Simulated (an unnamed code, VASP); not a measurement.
# Cross-check of Pd (Pd wire along [110], 8 atoms a period) between VASP and the unnamed code

One calculation is typed for both programs; each brings its own data sets. How far apart do they land? Of the first pair: The structure shown is the start of the unnamed-code relaxation below; VASP solves that cell, so the two are compared at the walk's first step.

Calculated with the unnamed code; plane waves, with VASP 6.6.1 beside it; PBE.

## Step 1: Starting point

The cell holds 8 atoms: 8 Pd. Its edges and angles: a = 10.740 Å, b = 12.372 Å, c = 2.786 Å, α = 90.0°, β = 90.0°, γ = 90.0°. Vacuum lies along a and b. The structure's axis is c.

## Step 2: unnamed code: relaxation, PBE

The unnamed code runs on its PAW soft_1 files.

The two programs are compared at the cell with which this relaxation starts, whose forces are those of its first step.

Contents of input.yaml:

```yaml
crystal:
  lattice:
    - [10.74, 0.0, 0.0]
    - [0.0, 12.372, 0.0]
    - [0.0, 0.0, 2.7860007179]
  atoms:
    - { symbol: Pd, position: [0.316573557, 0.72518602, 0.0] }
    - { symbol: Pd, position: [0.316573557, 0.500000058, 0.0] }
    - { symbol: Pd, position: [0.683426443, 0.72518602, 0.0] }
    - { symbol: Pd, position: [0.683426443, 0.500000058, 0.0] }
    - { symbol: Pd, position: [0.5, 0.387407077, 0.5] }
    - { symbol: Pd, position: [0.5, 0.612593039, 0.5] }
    - { symbol: Pd, position: [0.316573557, 0.274814096, 0.0] }
    - { symbol: Pd, position: [0.683426443, 0.274814096, 0.0] }
kpoints:
  mp_grid: { grid: [1, 1, 29] }
scf:
  occupations: { method: fermi_dirac, width: 0.05 }
hamiltonian:
  xc: pbe
  pseudopotentials: { kind: paw, paw: { folder: soft_1 } }
relax:
  cell: { fix: [a, b, alpha, beta, gamma] }
  max_steps: 45
  f_tol: 0.03
```

Launch:

```sh
> dft run input.yaml --threads 4 --pin off --max-ram 16384MiB --backend cpu --events-out ev --progress --plain --runs-dir out
```

Numbers of over 12 decimals in the logs are rounded to 6 here.

What it wrote:

```text
Engine: dft, x86_64-unknown-linux-gnu
Pseudopotentials: kind: paw
Pseudopotential: Pd, paw, valence charge 18, recommended cutoff 420 eV (normal), soft_1/Pd.paw
Functional definition: PBE
  parameter kappa = 0.804
  parameter beta = 0.066725
  exchange = pbe_x(kappa = kappa, mu = beta*pi^2/3)
  correlation = pbe_c(beta = beta)
Crystal: 8 atoms, lattice volume = 370.191 Å³
Basis set: ecut = 420 eV, 7259 PW (Γ), exchange–correlation on 144×180×40 points (8 copies of the dense FFT grid, shifted against one another)
Bands: 87, of which v1, the nominal top of the filled ones, is band 72 counted from 1 (71 counted from 0)
Symmetry: 8 space group operations
Space group: Pmmm (ITA 47), of the structure as read, at distance tolerance 7.2e-5 Å
k-points: 15 of 29
Non-local potential: Pd, projectors of the file, l = 0: 2, l = 1: 2, l = 2: 2, l = 3: 1
PAW form: soft (Blöchl's): semilocal exchange-correlation on the pseudo side does not see the compensation charge
PAW one-centre angular grid: Pd, 590 points (default); XC on 64 Gauss nodes
Initial density: superposition of atomic densities (neutral atoms: chi_scale 0, normalization atom)
Initial wavefunctions: pseudopotential atomic-orbital guess
Functional: x = pbe(κ = 0.804, μ = 0.219515), c = pbe(β = 0.066725)
SCF iter   1: F=—  HF=-55783.085484 eV  |F-HF|=—  |Δ(HF+E_count)|=         —  Δρ=9.22e-2  dr2=4.16e1  ethr=3.10e-3  ⟨swp⟩=6.1  Hψ=4706  notcnv=0  defer=12
preconditioner: auto → LDOS  [metal: Δε(μ)=0.006 eV  Ē_g=4.751 eV  σ=0.050 eV  W_gap=0.03  n_scr=64 (ndim 8)  ℏωp=17.3 eV  f_vac=0.556  D(μ)=18.60/eV (n_scr^D=174)  β→1.0]
SCF iter   2: F=—  HF=-55782.975062 eV  |F-HF|=—  |Δ(HF+E_count)|=   1.10e-1  Δρ=8.70e-2  dr2=3.29e1  ethr=3.10e-3  ⟨swp⟩=3.7  Hψ=3519  notcnv=0  defer=71
SCF iter   3: F=—  HF=-55775.757775 eV  |F-HF|=—  |Δ(HF+E_count)|=    7.22e0  Δρ=1.95e-2  dr2=3.11e0  ethr=3.10e-3  ⟨swp⟩=3.1  Hψ=3244  notcnv=0  defer=92
SCF iter   4: F=—  HF=-55775.776868 eV  |F-HF|=—  |Δ(HF+E_count)|=   1.91e-2  Δρ=8.79e-3  dr2=1.75e0  ethr=2.16e-3  ⟨swp⟩=2.3  Hψ=1634  notcnv=0  defer=80
SCF iter   5: F=—  HF=-55775.698801 eV  |F-HF|=—  |Δ(HF+E_count)|=   7.81e-2  Δρ=6.69e-3  dr2=3.83e-1  ethr=1.22e-3  ⟨swp⟩=2.0  Hψ=1337  notcnv=0  defer=80
SCF iter   6: F=—  HF=-55775.687046 eV  |F-HF|=—  |Δ(HF+E_count)|=   1.18e-2  Δρ=2.49e-3  dr2=3.61e-2  ethr=2.66e-4  ⟨swp⟩=2.0  Hψ=1333  notcnv=0  defer=80
SCF iter   7: F=—  HF=-55775.687736 eV  |F-HF|=—  |Δ(HF+E_count)|=   6.90e-4  Δρ=1.43e-3  dr2=1.42e-2  ethr=2.51e-5  ⟨swp⟩=2.1  Hψ=1946  notcnv=0  defer=79
SCF iter   8: F=—  HF=-55775.687873 eV  |F-HF|=—  |Δ(HF+E_count)|=   1.37e-4  Δρ=6.61e-4  dr2=3.70e-3  ethr=9.90e-6  ⟨swp⟩=2.0  Hψ=1926  notcnv=0  defer=79
SCF iter   9: F=—  HF=-55775.687714 eV  |F-HF|=—  |Δ(HF+E_count)|=   1.59e-4  Δρ=3.68e-4  dr2=1.36e-3  ethr=2.57e-6  ⟨swp⟩=1.7  Hψ=1333  notcnv=0  defer=79
SCF iter  10: F=—  HF=-55775.687692 eV  |F-HF|=—  |Δ(HF+E_count)|=   2.22e-5  Δρ=2.40e-4  dr2=4.26e-4  ethr=9.44e-7  ⟨swp⟩=1.4  Hψ=1253  notcnv=0  defer=79
SCF iter  11: F=—  HF=-55775.687677 eV  |F-HF|=—  |Δ(HF+E_count)|=   1.49e-5  Δρ=6.61e-5  dr2=4.55e-5  ethr=2.96e-7  ⟨swp⟩=1.2  Hψ=1229  notcnv=0  defer=79
SCF iter  12: F=—  HF=-55775.687946 eV  |F-HF|=—  |Δ(HF+E_count)|=   2.69e-4  Δρ=1.87e-5  dr2=1.55e-6  ethr=3.16e-8  ⟨swp⟩=2.0  Hψ=1716  notcnv=0  defer=79
SCF iter  13: F=—  HF=-55775.687947 eV  |F-HF|=—  |Δ(HF+E_count)|=   8.36e-7  Δρ=8.36e-6  dr2=3.15e-7  ethr=1.07e-9  ⟨swp⟩=2.0  Hψ=1852  notcnv=0  defer=79
SCF iter  14: F=-55775.687947 eV  HF=-55775.687947 eV  |F-HF|=1.50e-8  |Δ(HF+E_count)|=   8.01e-9  Δρ=2.67e-6  dr2=2.93e-8  ethr=6.94e-11  ⟨swp⟩=5.0  Hψ=4442  notcnv=0
SCF 1 converged in 14 iterations: F = -55775.687947 eV  dr2 = 2.93e-8
  greatest PAW one-centre occupation: 0.999 electrons in one spin orbital (limit 2), on the Pd atom at site 7 (counted from 0), in its partial waves of l = 0
relax step   1: F+E_penalty+E_count = -55775.68794651 eV  Δ(F+E_penalty+E_count) = +0.000e0 eV  max|allowed force component| = 8.529e-1 eV/Å  Δτ_max = 0.0000 Å  P = -3.190 GPa  Ω = 370.191 Å³  fix = [a, b, alpha, beta, gamma]  reactions: a -1.786, b -3.287 GPa  (14 SCF iters, dr2 threshold 1.00e-7 eV, accepted)
[...]
relax step   4: F+E_penalty+E_count = -55776.30696865 eV  Δ(F+E_penalty+E_count) = -1.530e-2 eV  max|allowed force component| = 2.114e-2 eV/Å  Δτ_max = 0.0502 Å  P = -0.020 GPa  Ω = 351.921 Å³  energy of the carried Pulay correction = +2.185e-3 eV  fix = [a, b, alpha, beta, gamma]  reactions: a +0.030, b -0.024 GPa  (9 SCF iters, dr2 threshold 8.00e-7 eV, accepted)
[...]
relax step   5: F+E_penalty+E_count = -55776.30726450 eV  Δ(F+E_penalty+E_count) = -2.958e-4 eV  max|allowed force component| = 4.159e-3 eV/Å  Δτ_max = 0.0063 Å  P = +0.034 GPa  Ω = 351.691 Å³  energy of the carried Pulay correction = +2.213e-3 eV  fix = [a, b, alpha, beta, gamma]  reactions: a +0.040, b +0.057 GPa  (10 SCF iters, dr2 threshold 1.10e-8 eV, accepted)
[...]
relax step   6: F+E_penalty+E_count = -55776.30371381 eV  Δ(F+E_penalty+E_count) = +3.551e-3 eV  max|allowed force component| = 4.098e-3 eV/Å  Δτ_max = 0.0000 Å  P = +0.046 GPa  Ω = 351.691 Å³  fix = [a, b, alpha, beta, gamma]  reactions: a +0.047, b +0.066 GPa  stress off target by 2.66e-2 GPa on what of the cell is left free  SCF on the basis re-selected at this cell (its energy is not comparable with the rows above)  (9 SCF iters)
basis re-selected at this cell: Δ(F+E_penalty+E_count) = +3.551e-3 eV, ΔP = +0.012 GPa vs the last step (what re-selecting the basis moved, of the pressure what is left beyond the Pulay correction that the steps carried, after the strain that the cell walked since its last selection, with what the two solves' SCF thresholds leave and, on support functions, any second-order correction that the steps lacked; it is no measure of the basis error at this ecutwfc). The dense FFT grid was sized anew with the basis: this SCF ran on 72×90×18 points, the steps before it on 72×90×20, so part of this shift can come from that change (see relax.cell in the input reference). [rest of the remark cut]
SCF converged after 9 iterations
Free energy (F): -55776.303714 eV
Harris-Foulkes:  -55776.303714 eV  (|F-HF|=4.37e-11)
Internal energy: -55776.141613 eV  (E = F + TS)
E sigma→0 (E₀):  -55776.222663 eV
Entropy (-TS):   -0.162101 eV (-20.263 meV/atom)
Fermi energy:    3.431438 eV
--- Per-component energies (eV) ---
  E_band       = -3379.704870
  E_kinetic    = 3594.512148
  E_local      = -68054.625042  (includes V_loc(G=0)·N_el)
  E_nonlocal   = 2972.357567
  E_hartree    = 31461.742833
  E_xc         = -1099.191909
  E_vxc        = -1388.370017  (∫ρ·V_xc dr)
  E_paw        = -30494.833979  (= ΣΔE_a)
  E_vpaw       = -3427.066672  (= ΣTr[D̂ρ^β])
  E_aug_tail   = 0.001845  (compensation charges beyond the density's cutoff)
  E_ewald      = 5843.894926
  E_smearing   = -0.162101  (= −TS)
  E_closure    = -0.000000  (closes the sum)
  Σ components = -55776.303714   (vs F -55776.303714, Δ=0.00e0)
--- Forces (eV/Å), atoms counted from 1 ---
  atom   1  Pd     0.00049491     0.00013989     0.00000000
  atom   2  Pd     0.00075857     0.00000000     0.00000000
  atom   3  Pd    -0.00049491     0.00013989     0.00000000
  atom   4  Pd    -0.00075857    -0.00000000     0.00000000
  atom   5  Pd     0.00000000    -0.00409806     0.00000000
  atom   6  Pd    -0.00000000     0.00409806     0.00000000
  atom   7  Pd     0.00049491    -0.00013989     0.00000000
  atom   8  Pd    -0.00049491    -0.00013989     0.00000000
  max |Σ_I F_I| component: 5.42e-20 eV/Å
--- Stress (GPa, compression-positive) ---
        0.046860      -0.000000      -0.000000
       -0.000000       0.065869       0.000000
       -0.000000       0.000000       0.026554
  P = ⅓ Tr σ = 0.0464 GPa (0.464 kbar)
--- Relaxed structure (5 steps of the walk, 5 accepted, 1 SCFs on fresh bases) ---
  F+E_penalty+E_count = -55776.30371381 eV   max|allowed force component| = 4.098e-3 eV/Å   (the final SCF, on the basis selected at the relaxed cell)
  cell:  # Å, volume = 351.6911 Å³
    - [10.74, 0.0, 0.0]
    - [0.0, 12.372, 0.0]
    - [0.0, 0.0, 2.646776]
  atoms:
    - { symbol: Pd, position: [0.307904, 0.709286, 0.0] }
    - { symbol: Pd, position: [0.314859, 0.500000, 0.0] }
    - { symbol: Pd, position: [0.692096, 0.709286, 0.0] }
    - { symbol: Pd, position: [0.685141, 0.500000, 0.0] }
    - { symbol: Pd, position: [0.5, 0.382107, 0.5] }
    - { symbol: Pd, position: [0.5, 0.617893, 0.5] }
    - { symbol: Pd, position: [0.307904, 0.290714, 0.0] }
    - { symbol: Pd, position: [0.692096, 0.290714, 0.0] }
```

Elapsed: 33 s, on 4 threads of Intel Xeon Platinum 8375C at 2.90GHz (Ice Lake), shared host; peak memory 1.2 GiB.

In the SCF lines HF is the Harris–Foulkes energy and dr2 the Hartree energy of the density residual, in eV; the loop may stop once dr2 is under the threshold and the program's other checks hold. Hψ counts applications of the Hamiltonian.

## Step 3: VASP: single point, PBE, start cell, pair 1

The same cell, functional, mesh and smearing now go to VASP, with its own data sets.

Lines of VASP's logs that name or quote its potential files are left out.

Contents of INCAR:

```
SYSTEM = Pd
PREC = Accurate
ENCUT = 400
EDIFF = 1E-06
NELM = 120
ISMEAR = -1
SIGMA = 0.05
LREAL = .FALSE.
ALGO = Normal
GGA = PE
NBANDS = 49
LASPH = .TRUE.
LORBIT = 11
LWAVE = .FALSE.
LCHARG = .FALSE.
ISIF = 2
GGA_COMPAT = .FALSE.
KPAR = 2
```

Contents of POSCAR:

```
Pd
1.0
   10.7400000000      0.0000000000      0.0000000000
    0.0000000000     12.3720000000      0.0000000000
    0.0000000000      0.0000000000      2.7860010000
Pd
8
Direct
    0.3165735568      0.7251859845      0.0000000000
    0.3165735568      0.5000000808      0.0000000000
    0.6834264432      0.7251859845      0.0000000000
    0.6834264432      0.5000000808      0.0000000000
    0.5000000000      0.3874070482      0.4999998205
    0.5000000000      0.6125930327      0.4999998205
    0.3165735568      0.2748140963      0.0000000000
    0.6834264432      0.2748140963      0.0000000000
```

Contents of KPOINTS:

```
Automatic mesh
0
Gamma
1 1 29
0 0 0
```

The projector-augmented-wave data sets are Pd (PBE family, release 64).

Launch:

```sh
> mpirun -np 2 vasp_std
```

What it wrote:

```text
[banner, memory and clock lines left out]
running    2 mpi-ranks, on    1 nodes
 distrk:  each k-point on    1 cores,    2 groups
 distr:  one band on    1 cores,    1 groups

 POSCAR found type information on POSCAR Pd
 POSCAR found :  1 types and       8 ions
 LDA part: xc-table for (Slater+PW92), standard interpolation
 POSCAR, INCAR and KPOINTS ok, starting setup
 FFT: planning ... GRIDC
 FFT: planning ... GRID_SOFT
 FFT: planning ... GRID
 WAVECAR not read
 entering main loop
       N       E                     dE             d eps       ncg     rms          rms(c)
DAV:   1     0.422531905705E+03    0.42253E+03   -0.30227E+04  1494   0.112E+03
DAV:   2    -0.719844454813E+01   -0.42973E+03   -0.39828E+03  1693   0.249E+02
DAV:   3    -0.352768409410E+02   -0.28078E+02   -0.24194E+02  1757   0.560E+01
DAV:   4    -0.361536935455E+02   -0.87685E+00   -0.85877E+00  1602   0.109E+01
DAV:   5    -0.361851791268E+02   -0.31486E-01   -0.31455E-01  1922   0.193E+00    0.128E+01
DAV:   6    -0.346053669833E+02    0.15798E+01   -0.45015E+00  1531   0.106E+01    0.695E+00
DAV:   7    -0.357544412524E+02   -0.11491E+01   -0.52645E+00  1700   0.192E+01    0.107E+01
DAV:   8    -0.343171364673E+02    0.14373E+01   -0.44461E+00  1723   0.182E+01    0.319E+00
DAV:   9    -0.343364265598E+02   -0.19290E-01   -0.13290E+00  1596   0.796E+00    0.389E+00
DAV:  10    -0.342021868216E+02    0.13424E+00   -0.15390E-01  1556   0.400E+00    0.122E+00
DAV:  11    -0.341877990472E+02    0.14388E-01   -0.36745E-02  1736   0.115E+00    0.362E-01
DAV:  12    -0.341857752879E+02    0.20238E-02   -0.50584E-03  1744   0.453E-01    0.190E-01
DAV:  13    -0.341878084077E+02   -0.20331E-02   -0.47671E-03  1580   0.335E-01    0.159E-01
DAV:  14    -0.341885797999E+02   -0.77139E-03   -0.77199E-04  1736   0.197E-01    0.104E-01
DAV:  15    -0.341897269705E+02   -0.11472E-02   -0.60032E-04  1569   0.174E-01    0.417E-02
DAV:  16    -0.341903906480E+02   -0.66368E-03   -0.13764E-04  1497   0.709E-02    0.219E-02
DAV:  17    -0.341904496432E+02   -0.58995E-04   -0.35490E-05  1593   0.404E-02    0.122E-02
DAV:  18    -0.341904890661E+02   -0.39423E-04   -0.15160E-05  1557   0.168E-02    0.729E-03
DAV:  19    -0.341904884747E+02    0.59145E-06   -0.25133E-06  1243   0.782E-03
   1 F= -.34190488E+02 E0= -.34093837E+02  d E =-.193303E+00
```

(Part 1 of 2 ends here.)

[Lines on the potential files, build, host, timing and source positions are cut from VASP's logs without a mark.]

[Logs are printed without paths, hosts, clocks, repeated set-up lines and the standing remarks that a program may print on its own settings, such as how far it seeks lower states.]

[Hosts, paths, dates, database ids (printed as entryN), source tags and the programs' standing remarks are cut or masked in the printed files.]

[VASP runs that did not converge can be left out without a line of their own.]
